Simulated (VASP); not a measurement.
Output of a VASP run:

**OSZICAR**
```
       N       E                     dE             d eps       ncg     rms          rms(c)
DAV:   1     0.330780085181E+03    0.33078E+03   -0.20059E+04  2816   0.129E+03
DAV:   2    -0.256135311584E+02   -0.35639E+03   -0.34847E+03  3170   0.337E+02
DAV:   3    -0.502476383890E+02   -0.24634E+02   -0.24187E+02  3100   0.799E+01
DAV:   4    -0.509544971868E+02   -0.70686E+00   -0.70230E+00  3136   0.134E+01
DAV:   5    -0.509739683717E+02   -0.19471E-01   -0.19426E-01  3340   0.197E+00    0.230E+01
DAV:   6    -0.492081257944E+02    0.17658E+01   -0.10079E+01  3236   0.157E+01    0.110E+01
DAV:   7    -0.489962296736E+02    0.21190E+00   -0.36419E+00  3016   0.757E+00    0.413E+00
DAV:   8    -0.488779570531E+02    0.11827E+00   -0.51345E-01  3092   0.393E+00    0.830E-01
DAV:   9    -0.488772035906E+02    0.75346E-03   -0.72403E-02  3292   0.114E+00    0.379E-01
DAV:  10    -0.488754594564E+02    0.17441E-02   -0.87258E-03  3182   0.511E-01    0.161E-01
DAV:  11    -0.488754220917E+02    0.37365E-04   -0.16529E-03  3358   0.231E-01    0.897E-02
DAV:  12    -0.488754088048E+02    0.13287E-04   -0.96708E-04  3290   0.159E-01    0.695E-02
DAV:  13    -0.488753825784E+02    0.26226E-04   -0.78583E-05  3274   0.532E-02    0.219E-02
DAV:  14    -0.488753787151E+02    0.38633E-05   -0.35334E-05  3314   0.288E-02    0.455E-03
DAV:  15    -0.488753787912E+02   -0.76116E-07   -0.11257E-06  1842   0.738E-03
   1 F= -.48875379E+02 E0= -.48871613E+02  d E =-.753145E-02  mag=    -0.0000    -0.0000    -0.0000
       N       E                     dE             ncg
       N       E                     dE             ncg
```

File OUTCAR:
```
------------------------ aborting loop because EDIFF is reached ----------------------------------------
  FORCE on cell =-STRESS in cart. coord.  units (eV):
  Direction    XX          YY          ZZ          XY          YZ          ZX
  --------------------------------------------------------------------------------------
  Total        0.0055629      0.0055629      0.3997094      0.0000000      0.0000000      0.0000000
  in kB        0.0732653      0.0732653      5.2643287      0.0000000      0.0000000      0.0000000
  external PRESSURE =       1.8036198 kB  Pullay stress =       0.0000000 kB
  volume of cell :      121.65
      direct lattice vectors                 reciprocal lattice vectors
     3.399293021  0.000000000  0.000000000     0.294178817  0.169844227  0.000000000
    -1.699646510  2.943873980  0.000000000     0.000000000  0.339688454  0.000000000
     0.000000000  0.000000000 12.156375994     0.000000000  0.000000000  0.082261358
  FREE ENERGIE OF THE ION-ELECTRON SYSTEM (eV)
  ---------------------------------------------------
  free  energy   TOTEN  =       -48.8753787912 eV

  energy  without entropy=      -48.8678473445  energy(sigma->0) =      -48.87161307

 Ion:    1  E_soc:     -1.4091843

 Ion:    2  E_soc:     -1.4091843

 Ion:    3  E_soc:     -0.0511347

 Ion:    4  E_soc:     -0.0511347

 Ion:    5  E_soc:     -0.0511347

 Ion:    6  E_soc:     -0.0511347
```
(Selected blocks of OUTCAR.)

File POSCAR:
```
TaSe2
1
    3.3992930208     0.0000000000     0.0000000000
   -1.6996465104     2.9438739796    -0.0000000000
    0.0000000000     0.0000000000    12.1563759941
Ta Se
2 4
Direct
  0.0000000000   0.0000000000   0.2500000000
  0.0000000000   1.0000000000   0.7500000000
  0.3333330000   0.6666670000   0.1134674976
  0.6666670000   0.3333330000   0.6134674976
  0.3333330000   0.6666670000   0.3865325024
  0.6666670000   0.3333330000   0.8865325024
```

Question: Reconstruct the remaining input files.

Answer: One answer among several that fit: the input of the run itself, LDA (Ceperley-Alder, Perdew-Zunger) with spin-orbit coupling, plane waves, VASP's LDA PAW potentials (set 64).

### KPOINTS_OPT
```
k-points along high-symmetry lines
5
Line-mode
Reciprocal
  0.000000   0.000000   0.000000 ! GAMMA
  0.500000   0.000000   0.000000 ! M

  0.500000   0.000000   0.000000 ! M
  0.333333   0.333333   0.000000 ! K

  0.333333   0.333333   0.000000 ! K
  0.000000   0.000000   0.000000 ! GAMMA

  0.000000   0.000000   0.000000 ! GAMMA
  0.000000   0.000000   0.500000 ! A

  0.000000   0.000000   0.500000 ! A
  0.500000   0.000000   0.500000 ! L

  0.500000   0.000000   0.500000 ! L
  0.333333   0.333333   0.500000 ! H

  0.333333   0.333333   0.500000 ! H
  0.000000   0.000000   0.500000 ! A

  0.500000   0.000000   0.500000 ! L
  0.500000   0.000000   0.000000 ! M

  0.333333   0.333333   0.500000 ! H
  0.333333   0.333333   0.000000 ! K
```

File KPOINTS:
```
K-points
0
G
  9 9 3
0 0 0
```

INCAR:
```
SYSTEM = TaSe2
PREC = Accurate
ENCUT = 400
EDIFF = 1E-6
NELM = 100
ALGO = Normal
LREAL = .FALSE.
LASPH = .TRUE.
ISMEAR = 0
SIGMA = 0.05
LMAXMIX = 6
LWAVE = .FALSE.
LCHARG = .FALSE.
LSORBIT = .TRUE.
MAGMOM = 0 0 0 0 0 0 0 0 0 0 0 0 0 0 0 0 0 0
GGA_COMPAT = .FALSE.
```

POTCAR, in this order: Ta_pv Se (LDA.64 set). Program: vasp_ncl.

The structure comes from a measured TaSe2 entry (P6_3/mmc) of the Crystallography Open Database, whose conditions weren't checked. It was relaxed first, which changed the volume by -6 %.
